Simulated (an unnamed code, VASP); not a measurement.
# RbSbS3: VASP beside the unnamed code, part 2 of 3

Wanted: the spread between two codes on one cell, functional and k mesh. The cell is generated by rule, not measured, and may not be a known phase. The cell is taken from a series of runs on this material, whose earlier steps may have relaxed, scaled, displaced or heated it; both programs get it as it stands.

VASP 6.6.1 and the unnamed code.

So far: Starting point; VASP: relaxation of cell and atoms, PBEsol, pair 1.

### 3. The unnamed code: relaxation of cell and atoms, PBEsol, pair 1

Level of this step: the unnamed code beside VASP: Kohn-Sham DFT, plane waves, PBEsol (unnamed code).

The unnamed code runs on its PAW soft_1 files.

The same cell, functional, mesh and smearing now go to the unnamed code, which takes its cutoff from its data sets.

input.yaml

```yaml
crystal:
  lattice:
    - [4.9931665696, 0.0, 0.0]
    - [0.0, 4.9931665696, 0.0]
    - [0.0, 0.0, 10.4183272657]
  atoms:
    - { symbol: Rb, position: [0.0, 0.0, 0.0] }
    - { symbol: Rb, position: [0.0, 0.0, 0.5] }
    - { symbol: Sb, position: [0.5, 0.5, 0.25] }
    - { symbol: Sb, position: [0.5, 0.5, 0.75] }
    - { symbol: S, position: [0.5, 0.5, 0.5] }
    - { symbol: S, position: [0.5, 0.5, 0.0] }
    - { symbol: S, position: [0.5, 0.0, 0.1925476471] }
    - { symbol: S, position: [0.5, 0.0, 0.8074523529] }
    - { symbol: S, position: [0.0, 0.5, 0.3074523529] }
    - { symbol: S, position: [0.0, 0.5, 0.6925476471] }
kpoints:
  mp_grid: { grid: [8, 8, 4] }
hamiltonian:
  xc: pbesol
  pseudopotentials: { kind: paw, paw: { folder: soft_1 }, xc_functional: pbe }
scf:
  occupations: { method: methfessel_paxton, width: 0.2 }
output:
  forces: true
  stress: true
  eigenvalues: true
relax:
  adjacent_minimum: "off"
  f_tol: 0.001
  max_steps: 60
  cell: { stress_tol: 0.01 }
```

Run with:

```bash
> dft run input.yaml --threads 8 --pin off --max-ram 16384MiB --backend cpu --events-out ev --progress --plain --runs-dir out
```

Numbers of over 12 decimals in the logs are rounded to 6 here.

Output:

```text
Engine: dft, aarch64-unknown-linux-gnu
Pseudopotentials: kind: paw
Pseudopotential: Rb, paw, valence charge 9, recommended cutoff 420 eV (normal), soft_1/Rb.paw
Pseudopotential: Sb, paw, valence charge 15, recommended cutoff 420 eV (normal), soft_1/Sb.paw
Pseudopotential: S, paw, valence charge 6, recommended cutoff 420 eV (normal), soft_1/S.paw
Functional definition: PBEsol
  exchange = pbesol_x
  correlation = pbesol_c
Crystal: 10 atoms, lattice volume = 259.747 Å³
Basis set: ecut = 420 eV, 5103 PW (Γ), exchange–correlation on 72×72×144 points (8 copies of the dense FFT grid, shifted against one another)
Bands: 52, of which v1, the nominal top of the filled ones, is band 42 counted from 1 (41 counted from 0)
Symmetry: 16 space group operations
Space group: P42/mmc (ITA 131), of the structure as read, at distance tolerance 6.4e-5 Å
k-points: 45 of 256
Non-local potential: Rb, projectors of the file, l = 0: 3, l = 1: 2, l = 2: 2
Non-local potential: Sb, projectors of the file, l = 0: 2, l = 1: 2, l = 2: 2, l = 3: 1
Non-local potential: S, projectors of the file, l = 0: 2, l = 1: 2, l = 2: 1
PAW form: soft (Blöchl's): semilocal exchange-correlation on the pseudo side does not see the compensation charge
PAW frozen core: Rb, regenerated for the run's functional, and the local potential with it (the file was generated under x = pbe(κ = 0.804, μ = 0.219515), c = pbe(β = 0.066725))
PAW frozen core: Sb, regenerated for the run's functional, and the local potential with it (the file was generated under x = pbe(κ = 0.804, μ = 0.219515), c = pbe(β = 0.066725))
PAW frozen core: S, regenerated for the run's functional, and the local potential with it (the file was generated under x = pbe(κ = 0.804, μ = 0.219515), c = pbe(β = 0.066725))
PAW one-centre angular grid: Rb, 110 points (default); XC on 64 Gauss nodes
PAW one-centre angular grid: Sb, 590 points (default); XC on 64 Gauss nodes
PAW one-centre angular grid: S, 110 points (default); XC on 64 Gauss nodes
Initial density: superposition of atomic densities (chi_scale 0.1, normalization cell, long waves kept (reshape's long-wave potential 0.00 eV rms))
Initial wavefunctions: pseudopotential atomic-orbital guess
Functional: x = pbesol(κ = 0.804, μ = 0.123457), c = pbesol(β = 0.046)
SCF iter   1: F=—  HF=-24566.224166 eV  |F-HF|=—  |Δ(HF+E_count)|=         —  Δρ=3.44e-2  dr2=8.20e0  ethr=3.10e-3  ⟨swp⟩=10.0  Hψ=11761  notcnv=0
preconditioner: auto → Kerker (q_TF=auto, 2.260 Å⁻¹)  [metal: Δε(μ)=0.003 eV  Ē_g=10.280 eV  σ=0.200 eV  W_gap=0.01  n_scr=54 (ndim 8)  ℏωp=17.8 eV  f_vac=0.000  D(μ)=4.33/eV (n_scr^D=16)]
SCF iter   2: F=—  HF=-24564.612186 eV  |F-HF|=—  |Δ(HF+E_count)|=    1.61e0  S|Δr|=    0.00e0  Δρ=2.18e-2  dr2=4.06e0  ethr=3.10e-3  ⟨swp⟩=3.0  Hψ=3244  notcnv=0  defer=144
SCF iter   3: F=—  HF=-24563.100627 eV  |F-HF|=—  |Δ(HF+E_count)|=    1.51e0  S|Δr|=    0.00e0  Δρ=6.99e-3  dr2=2.73e-1  ethr=3.10e-3  ⟨swp⟩=4.2  Hψ=4872  notcnv=0  defer=147
SCF iter   4: F=—  HF=-24563.020130 eV  |F-HF|=—  |Δ(HF+E_count)|=   8.05e-2  S|Δr|=    0.00e0  Δρ=2.27e-3  dr2=4.16e-2  ethr=3.25e-4  ⟨swp⟩=2.5  Hψ=3356  notcnv=0  defer=137
SCF iter   5: F=—  HF=-24563.009827 eV  |F-HF|=—  |Δ(HF+E_count)|=   1.03e-2  S|Δr|=    0.00e0  Δρ=8.28e-4  dr2=3.91e-3  ethr=4.96e-5  ⟨swp⟩=2.0  Hψ=3296  notcnv=0  defer=137
SCF iter   6: F=—  HF=-24563.010433 eV  |F-HF|=—  |Δ(HF+E_count)|=   6.06e-4  S|Δr|=    0.00e0  Δρ=3.01e-4  dr2=4.03e-4  ethr=4.66e-6  ⟨swp⟩=2.9  Hψ=4612  notcnv=0  defer=137
SCF iter   7: F=—  HF=-24563.010487 eV  |F-HF|=—  |Δ(HF+E_count)|=   5.38e-5  S|Δr|=    0.00e0  Δρ=8.34e-5  dr2=4.98e-5  ethr=4.80e-7  ⟨swp⟩=2.0  Hψ=4050  notcnv=0  defer=137
SCF iter   8: F=—  HF=-24563.010678 eV  |F-HF|=—  |Δ(HF+E_count)|=   1.91e-4  S|Δr|=    0.00e0  Δρ=3.97e-5  dr2=1.21e-5  ethr=5.93e-8  ⟨swp⟩=2.0  Hψ=3242  notcnv=0  defer=142
SCF iter   9: F=—  HF=-24563.010682 eV  |F-HF|=—  |Δ(HF+E_count)|=   4.49e-6  S|Δr|=    0.00e0  Δρ=1.26e-5  dr2=1.11e-6  ethr=1.44e-8  ⟨swp⟩=2.0  Hψ=3216  notcnv=0  defer=142
SCF iter  10: F=-24563.010683 eV  HF=-24563.010683 eV  |F-HF|=7.81e-8  |Δ(HF+E_count)|=   4.20e-7  S|Δr|=    0.00e0  Δρ=3.87e-6  dr2=6.50e-8  ethr=1.19e-10  ⟨swp⟩=15.8  Hψ=15936  notcnv=0
SCF 1 converged in 10 iterations: F = -24563.010683 eV  dr2 = 6.50e-8
  greatest PAW one-centre occupation: 0.997 electrons in one spin orbital (limit 2), on the Sb atom at site 3 (counted from 0), in its partial waves of l = 2
relax step   1: F+E_penalty+E_count = -24563.01068262 eV  Δ(F+E_penalty+E_count) = +0.000e0 eV  max|allowed force component| = 1.390e-4 eV/Å  Δτ_max = 0.0000 Å  P = +0.007 GPa  Ω = 259.747 Å³  (10 SCF iters, dr2 threshold 1.00e-7 eV, accepted)
Initial density: handed on by an earlier stage of this run
Initial wavefunctions: pseudopotential atomic-orbital guess (no wavefunctions were taken with the density)
iter 1 solved again at ethr=3.36e-7 eV; its pass at ethr=3.10e-3 eV (dr2=2.82e-4 eV) is discarded
SCF iter   1: F=—  HF=-24563.010517 eV  |F-HF|=—  |Δ(HF+E_count)|=         —  Δρ=4.00e-6  dr2=6.69e-8  ethr=3.36e-7  ⟨swp⟩=4.0  Hψ=18802  notcnv=0
eigensolver tolerance schedule: the retry pair's looser diagonalisation over-reported the residual by 4209.96 of it (diagonalisation noise at 0.84 of the residual, at the tolerance the schedule requests for it); recorded, not acted on — ethr = c·dr2/N_el stays at c = 1.0e-1
preconditioner: auto → LDOS  [metal: Δε(μ)=0.009 eV  Ē_g=9.731 eV  σ=0.200 eV  W_gap=0.04  n_scr=54 (ndim 8)  ℏωp=17.8 eV  f_vac=0.024  D(μ)=5.06/eV (n_scr^D=30)  β→1.0]
SCF iter   2: F=—  HF=-24563.010683 eV  |F-HF|=—  |Δ(HF+E_count)|=   1.66e-4  S|Δr|=    0.00e0  Δρ=1.64e-6  dr2=4.22e-9  ethr=7.97e-11  ⟨swp⟩=4.0  Hψ=6124  notcnv=0
SCF iter   3: F=—  HF=-24563.010683 eV  |F-HF|=—  |Δ(HF+E_count)|=   2.16e-9  S|Δr|=    0.00e0  Δρ=4.51e-7  dr2=4.62e-10  ethr=5.03e-12  ⟨swp⟩=2.0  Hψ=4245  notcnv=0
SCF iter   4: F=—  HF=-24563.010683 eV  |F-HF|=—  |Δ(HF+E_count)|=  1.42e-10  S|Δr|=    0.00e0  Δρ=9.71e-8  dr2=2.94e-11  ethr=1.00e-12  ⟨swp⟩=2.0  Hψ=3978  notcnv=0
SCF iter   5: F=-24563.010683 eV  HF=-24563.010683 eV  |F-HF|=1.46e-11  |Δ(HF+E_count)|=  7.28e-12  S|Δr|=    0.00e0  Δρ=1.90e-8  dr2=6.03e-13  ethr=1.00e-12  ⟨swp⟩=11.2  Hψ=13686  notcnv=0
SCF 2 converged in 5 iterations: F = -24563.010683 eV  dr2 = 6.03e-13
relax step   2: F+E_penalty+E_count = -24563.01068264 eV  Δ(F+E_penalty+E_count) = -1.563e-8 eV  max|allowed force component| = 1.348e-4 eV/Å  Δτ_max = 0.0000 Å  P = +0.007 GPa  Ω = 259.747 Å³  stress off target by 7.20e-3 GPa  SCF on the basis re-selected at this cell (its energy is not comparable with the rows above)  (5 SCF iters)
basis re-selected at this cell: Δ(F+E_penalty+E_count) = -1.563e-8 eV, ΔP = -0.000 GPa vs the last step (what re-selecting the basis moved, of the pressure what is left beyond the Pulay correction that the steps carried, after the strain that the cell walked since its last selection, with what the two solves' SCF thresholds leave and, on support functions, any second-order correction that the steps lacked; it is no m [...]
SCF converged after 5 iterations
Stability not checked: this state was not tested for a lower state beside it, because cold or Methfessel-Paxton smearing, or corrected tetrahedra, fill the levels in a way that the test cannot read (fill_not_monotonic; see scf.lower_state_search)
Free energy (F): -24563.010683 eV
Harris-Foulkes:  -24563.010683 eV  (|F-HF|=1.46e-11)
Internal energy: -24563.013652 eV  (E = F + TS)
E sigma→0 (E₀):  -24563.011425 eV
Entropy (-TS):   0.002969 eV (0.297 meV/atom)
Fermi energy:    5.532504 eV
--- Per-component energies (eV) ---
  E_band       = -575.442573
  E_kinetic    = 1316.646952
  E_local      = -5759.836034  (includes V_loc(G=0)·N_el)
  E_nonlocal   = 1370.637707
  E_hartree    = 2141.454083
  E_xc         = -967.988140
  E_vxc        = -931.722585  (∫ρ·V_xc dr)
  E_paw        = -17635.820046  (= ΣΔE_a)
  E_vpaw       = -854.076994  (= ΣTr[D̂ρ^β])
  E_aug_tail   = 0.000226  (compensation charges beyond the density's cutoff)
  E_ewald      = -5029.391149
  E_core_change = 1.282749  (= ΣΔE_core)
  E_smearing   = 0.002969  (= −TS)
  E_closure    = 0.000000  (closes the sum)
  Σ components = -24563.010683   (vs F -24563.010683, Δ=0.00e0)
--- Forces (eV/Å), atoms counted from 1 ---
  atom   1  Rb     0.00000000     0.00000000     0.00000000
  atom   2  Rb     0.00000000     0.00000000     0.00000000
  atom   3  Sb    -0.00000000     0.00000000     0.00000000
  atom   4  Sb     0.00000000     0.00000000    -0.00000000
  atom   5  S      0.00000000    -0.00000000    -0.00000000
  atom   6  S      0.00000000    -0.00000000    -0.00000000
  atom   7  S      0.00000000     0.00000000     0.00013480
  atom   8  S     -0.00000000     0.00000000    -0.00013480
  atom   9  S     -0.00000000     0.00000000    -0.00013480
  atom  10  S      0.00000000     0.00000000     0.00013480
  max |Σ_I F_I| component: 2.08e-16 eV/Å
--- Stress (GPa, compression-positive) ---
        0.006640       0.000000       0.000000
        0.000000       0.006640      -0.000000
        0.000000      -0.000000       0.007203
  P = ⅓ Tr σ = 0.0068 GPa (0.068 kbar)
--- Band table (eV; the first three rows and the last of 45) ---
  k-point 0: bands = [... 38 lower, 4.8242, 4.8242, 5.1183, 5.2589, 5.2589, 6.5661, 6.9540, 9.8002, ... 6 higher]
  k-point 1: bands = [... 38 lower, 4.9383, 4.9383, 5.1794, 5.2120, 5.2120, 5.8521, 8.1599, 9.9630, ... 6 higher]
  k-point 2: bands = [... 38 lower, 5.0926, 5.0926, 5.0930, 5.0930, 5.4038, 5.4038, 9.6696, 9.6696, ... 6 higher]
  k-point 44: bands = [... 38 lower, 4.9771, 4.9771, 5.4369, 5.4369, 7.1971, 7.1971, 7.8657, 7.8657, ... 6 higher]
--- Relaxed structure (1 steps of the walk, 1 accepted, 1 SCFs on fresh bases) ---
  F+E_penalty+E_count = -24563.01068264 eV   max|allowed force component| = 1.348e-4 eV/Å   (the final SCF, on the basis selected at the relaxed cell)
  cell:  # Å, volume = 259.7467 Å³
    - [4.9931665696, 0.0, 0.0]
    - [0.0, 4.9931665696, 0.0]
    - [0.0, 0.0, 10.4183272657]
  atoms:
    - { symbol: Rb, position: [0.0, 0.0, 0.0] }
    - { symbol: Rb, position: [0.0, 0.0, 0.5] }
    - { symbol: Sb, position: [0.500000, 0.500000, 0.25] }
    - { symbol: Sb, position: [0.500000, 0.500000, 0.75] }
    - { symbol: S, position: [0.500000, 0.500000, 0.5] }
    - { symbol: S, position: [0.500000, 0.500000, 0.0] }
    - { symbol: S, position: [0.500000, 0.0, 0.1925476471] }
    - { symbol: S, position: [0.500000, 0.0, 0.8074523529] }
    - { symbol: S, position: [0.0, 0.500000, 0.3074523529] }
    - { symbol: S, position: [0.0, 0.500000, 0.6925476471] }
```

Elapsed: 9.5 s, on 8 threads of Arm Neoverse V2, shared host; peak memory 1.1 GiB.

### 4. Differences

Known differences besides the potentials themselves: the data sets hold 84 valence electrons in the unnamed code (on its PAW soft_1 files) and 64 in VASP; the cutoff is 420 eV in the unnamed code and 500 eV in VASP; the unnamed code makes its cores anew for this functional, VASP keeps those of its PBE data sets; the unnamed code adds a Pulay correction to the stress that steers its cell, VASP none. Total energies have different zeros and are not compared.

Both answers:

| quantity | unnamed code | VASP | difference |
| --- | --- | --- | --- |
| volume (Å³) | 259.75 | 259.89 | -0.05 % |
| edge a after relaxation, in the typed setting (Å) | 4.993 | 4.994 | -0.02 % |
| edge c after relaxation, in the typed setting (Å) | 10.418 | 10.420 | -0.01 % |

### 5. VASP: relaxation of cell and atoms, PBEsol, pair 2

The relaxed volume is the usual yardstick between codes: in a stiff, nearly cubic crystal its relative difference is about their pressure difference at one cell divided by the bulk modulus. This pair takes another cell of the material, with 5 atoms against 10 for the pair before.

INCAR

```
SYSTEM = RbSbS3
PREC = Accurate
ENCUT = 500
EDIFF = 1E-07
NELM = 120
ISMEAR = 1
SIGMA = 0.2
LREAL = .FALSE.
ALGO = Normal
GGA = PS
NBANDS = 22
LORBIT = 11
LWAVE = .FALSE.
LCHARG = .FALSE.
ISIF = 3
IBRION = 2
NSW = 80
EDIFFG = -0.005
LASPH = .TRUE.
GGA_COMPAT = .FALSE.
NELMIN = 4
KPAR = 2
```

POSCAR

```
RbSbS3
1.0
    3.8644180000      0.0000000000      0.0000000000
    0.0000000000      3.8810670000      4.6117590000
    0.0000000000     -3.8810670000      4.6117590000
Rb Sb S
1 1 3
Direct
    0.0000000000      0.0016065454      0.0016065454
    0.5000000000      0.4035888476      0.4035888476
    0.0000000000      0.5747375351      0.5747375351
    0.5000000000      0.5165265278      0.0211403364
    0.5000000000      0.0211403364      0.5165265278
```

KPOINTS

```
Automatic mesh
0
Gamma
10 6 6
0 0 0
```

Potentials, in the order of the species: Rb_sv, Sb and S (PBE family, release 64).

Run with:

```bash
> mpirun -np 2 vasp_std
```

Output:

```text
[banner, memory and clock lines left out]
running    2 mpi-ranks, on    1 nodes
[...]
[... a notice as in an earlier step ...]

 LDA part: xc-table for (Slater+PW92), standard interpolation
 POSCAR, INCAR and KPOINTS ok, starting setup
[...]
entering main loop
       N       E                     dE             d eps       ncg     rms          rms(c)
DAV:   1     0.182996140718E+03    0.18300E+03   -0.12816E+04  3432   0.121E+03
DAV:   2    -0.678159878127E+01   -0.18978E+03   -0.18178E+03  4706   0.208E+02
DAV:   3    -0.217042880033E+02   -0.14923E+02   -0.14778E+02  4398   0.660E+01
DAV:   4    -0.221546970555E+02   -0.45041E+00   -0.44954E+00  5336   0.115E+01
[...]
DAV:  14    -0.208422583988E+02   -0.98488E-06   -0.23382E-06  4218   0.866E-03    0.491E-03
DAV:  15    -0.208422585126E+02   -0.11383E-06   -0.18814E-07  3222   0.270E-03    0.109E-03
DAV:  16    -0.208422585836E+02   -0.70931E-07   -0.55199E-08  2778   0.144E-03
   1 F= -.20842259E+02 E0= -.20843931E+02  d E =-.208423E+02
[... from here on, the cycles between the ionic steps are left out ...]
   2 F= -.20842220E+02 E0= -.20843824E+02  d E =0.388209E-04
   3 F= -.20842393E+02 E0= -.20844034E+02  d E =-.134138E-03
   4 F= -.20842393E+02 E0= -.20844034E+02  d E =-.134134E-03
   5 F= -.20842403E+02 E0= -.20844053E+02  d E =-.101966E-04
 trial-energy change:   -0.000010  1 .order   -0.000011   -0.000017   -0.000004
 step:   1.1714(harm=  1.1714)  dis= 0.00069  next Energy=   -20.842404 (dE=-0.112E-04)
 reached required accuracy - stopping structural energy minimisation
```

Hardware: 2 MPI ranks of Intel Xeon 6975P-C (Granite Rapids), shared host.

From OUTCAR (step 5):

```text
  Total       -0.0180293     -0.0033635     -0.0043610      0.0000000      0.0000000      0.0000000
  in kB       -0.2085558     -0.0389078     -0.0504465      0.0000000      0.0000000      0.0000000
  external PRESSURE =      -0.0993034 kB  Pullay stress =       0.0000000 kB

 POSITION                                       TOTAL-FORCE (eV/Angst)
 -----------------------------------------------------------------------------------
      0.00000      0.00000      0.01499         0.000000      0.000000      0.002242
      1.93214      0.00000      3.72439         0.000000      0.000000     -0.002554
      0.00000      0.00000      5.30472         0.000000      0.000000      0.001564
      1.93214      1.92515      2.48033         0.000000      0.002342     -0.000626
      1.93214     -1.92515      2.48033         0.000000     -0.002342     -0.000626
 -----------------------------------------------------------------------------------
    total drift:                               -0.000000      0.000000      0.000078

  FREE ENERGIE OF THE ION-ELECTRON SYSTEM (eV)
  ---------------------------------------------------
  free  energy   TOTEN  =       -20.8424029144 eV

  energy  without entropy=      -20.8473533717  energy(sigma->0) =      -20.84405307

[... 1 part as in an earlier step ...]

[... 3 further parts left out ...]
[key lines of the parts left out:]
E-fermi :   2.6393
```

The run keeps the 4 symmetry operations of its start, so it cannot find a distortion of lower symmetry.

### 6. The unnamed code: relaxation of cell and atoms, PBEsol, pair 2

The same cell, functional, mesh and smearing now go to the unnamed code, which takes its cutoff from its data sets.

The cell is taken from a series of runs on this material, whose earlier steps may have relaxed, scaled, displaced or heated it; both programs get it as it stands.

input.yaml, the sections that differ from step 3:

```yaml
crystal:
  lattice:
    - [3.8644183542, 0.0, 0.0]
    - [0.0, 3.8810669082, 4.6117589249]
    - [0.0, -3.8810669082, 4.6117589249]
  atoms:
    - { symbol: Rb, position: [0.0, 0.0016065565, 0.0016065565] }
    - { symbol: Sb, position: [0.5, 0.4035888931, 0.4035888931] }
    - { symbol: S, position: [0.0, 0.5747375108, 0.5747375108] }
    - { symbol: S, position: [0.5, 0.5165265514, 0.0211403232] }
    - { symbol: S, position: [0.5, 0.0211403232, 0.5165265514] }
kpoints:
  mp_grid: { grid: [10, 6, 6] }
# hamiltonian, scf, output, relax: as in step 3
```

Run with:

```bash
> dft run input.yaml --threads 8 --pin off --max-ram 16384MiB --backend cpu --events-out ev --progress --plain --runs-dir out
```

Output:

```text
[...]
Crystal: 5 atoms, lattice volume = 138.335 Å³
Basis set: ecut = 420 eV, 2687 PW (Γ), exchange–correlation on 54×90×90 points (8 copies of the dense FFT grid, shifted against one another)
Bands: 26, of which v1, the nominal top of the filled ones, is band 21 counted from 1 (20 counted from 0)
Symmetry: 4 space group operations
[...]
k-points: 78 of 360 (time reversal used)
[...]
cell:  # Å, volume = 138.3089 Å³
    - [3.862837, 1.0668364753439218e-19, 0]
    - [1.0714325834877453e-19, 3.880725, 4.613184]
    - [-1.0714325834877727e-19, -3.880725, 4.613184]
  atoms:
    - { symbol: Rb, position: [0, 0.00167954, 0.00167954] }
    - { symbol: Sb, position: [0.5, 0.403454, 0.403454] }
    - { symbol: S, position: [0, 0.574710, 0.574710] }
    - { symbol: S, position: [0.5, 0.516618, 0.021138] }
    - { symbol: S, position: [0.5, 0.021138, 0.516618] }
[key lines of the parts left out:]
SCF converged after 9 iterations
Free energy (F): -12281.978030 eV
Fermi energy:    5.114960 eV
P = ⅓ Tr σ = 0.0009 GPa (0.009 kbar)
```

It took 16 s on 8 threads of Arm Neoverse V2, shared host; peak memory 0.66 GiB.

### 7. Differences

What differs besides the data sets and the points named for the pairs above, as far as they apply: the data sets hold 42 valence electrons in the unnamed code (on its PAW soft_1 files) and 32 in VASP. Total energies have different zeros and are not compared.

The two programs side by side:

| quantity | unnamed code | VASP | difference |
| --- | --- | --- | --- |
| volume (Å³) | 138.31 | 138.51 | -0.14 % |
| edge a after relaxation, in the typed setting (Å) | 3.863 | 3.864 | -0.04 % |
| edge b after relaxation, in the typed setting (Å) | 6.028 | 6.031 | -0.05 % |

(Part 2 of 3 ends here.)

[Lines on the potential files, build, host, timing and source positions are cut from VASP's logs without a mark.]

[Logs are printed without paths, hosts, clocks, repeated set-up lines and the standing remarks that a program may print on its own settings, such as how far it seeks lower states.]

[Hosts, paths, dates, database ids (printed as entryN), source tags and the programs' standing remarks are cut or masked in the printed files.]

[VASP runs that did not converge can be left out without a line of their own.]
